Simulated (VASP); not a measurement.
All values below come from AM05 GGA, VASP's PBE PAW potentials (set 64) (plane waves; VASP).

VASP ran on this input.

**KPOINTS**
```
Automatic mesh
0
Gamma
8 8 8
0 0 0
```

INCAR:
```
ALGO = Normal
EDIFF = 1E-7
ENCUT = 520
GGA = AM
ISIF = 2
ISMEAR = 1
LASPH = .True.
LCHARG = .False.
LMAXMIX = 6
LREAL = .False.
LWAVE = .False.
NELM = 100
PREC = Accurate
SIGMA = 0.1
SYSTEM = Cu3Au
```

File POSCAR:
```
Cu3Au
1
    3.7139286765     0.0000000000     0.0000000000
    0.0000000000     3.7139286765     0.0000000000
    0.0000000000     0.0000000000     3.7139286765
Cu Au
3 1
Direct
  0.0000000000   0.5000000000   0.5000000000
  0.5000000000   0.0000000000   0.5000000000
  0.5000000000   0.5000000000   0.0000000000
  0.0000000000   0.0000000000   0.0000000000
```

POTCAR, in this order: Cu Au (PBE.64 set). Program: vasp_std.

What VASP printed:

OSZICAR:
```
       N       E                     dE             d eps       ncg     rms          rms(c)
DAV:   1     0.353871061986E+03    0.35387E+03   -0.20670E+04  1900   0.275E+03
DAV:   2     0.140091423404E+02   -0.33986E+03   -0.33125E+03  1820   0.445E+02
DAV:   3    -0.180326470097E+02   -0.32042E+02   -0.30435E+02  2280   0.178E+02
DAV:   4    -0.190400695658E+02   -0.10074E+01   -0.99981E+00  2610   0.348E+01
DAV:   5    -0.190501967340E+02   -0.10127E-01   -0.10099E-01  2684   0.301E+00    0.171E+01
DAV:   6    -0.173090977964E+02    0.17411E+01   -0.30845E+01  2094   0.128E+02    0.785E+00
DAV:   7    -0.160170311628E+02    0.12921E+01   -0.79968E+00  2270   0.937E+01    0.529E+00
DAV:   8    -0.160103720392E+02    0.66591E-02   -0.54340E-01  2510   0.882E+00    0.349E+00
DAV:   9    -0.160130136082E+02   -0.26416E-02   -0.36431E-01  2792   0.147E+01    0.215E+00
DAV:  10    -0.159778761881E+02    0.35137E-01   -0.17152E-01  2952   0.113E+01    0.174E-01
DAV:  11    -0.159789296634E+02   -0.10535E-02   -0.15032E-02  2614   0.140E+00    0.238E-01
DAV:  12    -0.159787519283E+02    0.17774E-03   -0.34995E-04  2786   0.249E-01    0.933E-02
DAV:  13    -0.159787088724E+02    0.43056E-04   -0.21548E-04  2762   0.172E-01    0.140E-02
DAV:  14    -0.159787098650E+02   -0.99259E-06   -0.17732E-05  2058   0.502E-02    0.105E-02
DAV:  15    -0.159787099060E+02   -0.40999E-07   -0.40668E-07  1828   0.113E-02
   1 F= -.15978710E+02 E0= -.15977873E+02  d E =-.250987E-02
```

### OUTCAR
```
------------------------ aborting loop because EDIFF is reached ----------------------------------------
  FORCE on cell =-STRESS in cart. coord.  units (eV):
  Direction    XX          YY          ZZ          XY          YZ          ZX
  --------------------------------------------------------------------------------------
  Total        0.0349615      0.0349615      0.0349615     -0.0000000      0.0000000      0.0000000
  in kB        1.0934512      1.0934512      1.0934512     -0.0000000      0.0000000      0.0000000
  external PRESSURE =       1.0934512 kB  Pullay stress =       0.0000000 kB
  volume of cell :       51.23
      direct lattice vectors                 reciprocal lattice vectors
     3.713928677  0.000000000  0.000000000     0.269256652  0.000000000  0.000000000
     0.000000000  3.713928677  0.000000000     0.000000000  0.269256652  0.000000000
     0.000000000  0.000000000  3.713928677     0.000000000  0.000000000  0.269256652
  FREE ENERGIE OF THE ION-ELECTRON SYSTEM (eV)
  ---------------------------------------------------
  free  energy   TOTEN  =       -15.9787099060 eV

  energy  without entropy=      -15.9762000337  energy(sigma->0) =      -15.97787328
```
(Selected blocks of OUTCAR.)

**OUTCAR**
```
 val. band max:        8.5205198256   @ k =   0.3750   0.3750   0.1250

 cond. band min:       8.5572333439   @ k =   0.2500   0.2500   0.0000


 Fermi energy:         8.5512362865

 k-point     1 :       0.0000    0.0000    0.0000
  band No.  band energies     occupation
      1      -1.4411      2.00000
      2       1.8720      2.00000
      3       1.8720      2.00000
      4       2.7384      2.00000
      5       2.7384      2.00000
      6       2.7384      2.00000
      7       3.7523      2.00000
      8       5.2693      2.00000
      9       5.2693      2.00000
     10       5.2693      2.00000
     11       6.1751      2.00000
     12       6.1751      2.00000
     13       6.7826      2.00000
     14       6.8294      2.00000
     15       6.8294      2.00000
     16       6.9253      2.00000
     17       6.9253      2.00000
     18       6.9253      2.00000
     19       7.0902      2.00000
     20       7.0902      2.00000
     21       7.0902      2.00000
     22       9.6641     -0.00000
     23       9.6641     -0.00000
     24       9.6641     -0.00000
     25      14.6119      0.00000
     26      16.2537      0.00000

 k-point     2 :       0.1250    0.0000    0.0000
  band No.  band energies     occupation
      1      -1.2492      2.00000
      2       1.9447      2.00000
      3       1.9653      2.00000
      4       2.7787      2.00000
      5       2.7864      2.00000
      6       2.7864      2.00000
      7       3.7993      2.00000
      8       5.2162      2.00000
      9       5.3074      2.00000
     10       5.3074      2.00000
     11       6.1089      2.00000
     12       6.1985      2.00000
     13       6.6203      2.00000
     14       6.6203      2.00000
     15       6.7220      2.00000
     16       6.7448      2.00000
     17       6.7889      2.00000
     18       6.9046      2.00000
     19       6.9046      2.00000
     20       6.9254      2.00000
     21       7.0898      2.00000
     22       8.6692     -0.07024
...
```

Unless said otherwise, spin-orbit coupling is left out, though it shifts the bands of the heavy elements here.

The compound is Cu3Au in the L1_2 structure. It was relaxed first.
